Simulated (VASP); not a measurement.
Consider the following.

```xyz
2
Lattice="0.0000 3.0603 3.0603 3.0603 0.0000 3.0603 3.0603 3.0603 0.0000" Properties=species:S:1:pos:R:3 pbc="T T T"
Hg     0.0000     0.0000     0.0000
Se     1.5302     1.5302     1.5302
```

Computed with PBE GGA with D3 dispersion (Becke-Johnson damping), VASP's PBE PAW potentials (set 64) (plane waves; VASP). Settings: 520 eV cut-off, 10×10×10 Γ-centred mesh, first-order Methfessel-Paxton smearing of 0.10 eV, potentials Hg Se.

Task: Give the stress tensor in GPa (positive for a compressed cell).

Result: 
```
1.58  0.00  0.00
0.00  1.58  0.00
0.00  0.00  1.58
```
The pressure is its mean diagonal, 1.58 GPa.

The compound is HgSe in the zinc blende structure. This cell is one point of a volume scan, at 0.97 of the reference volume.
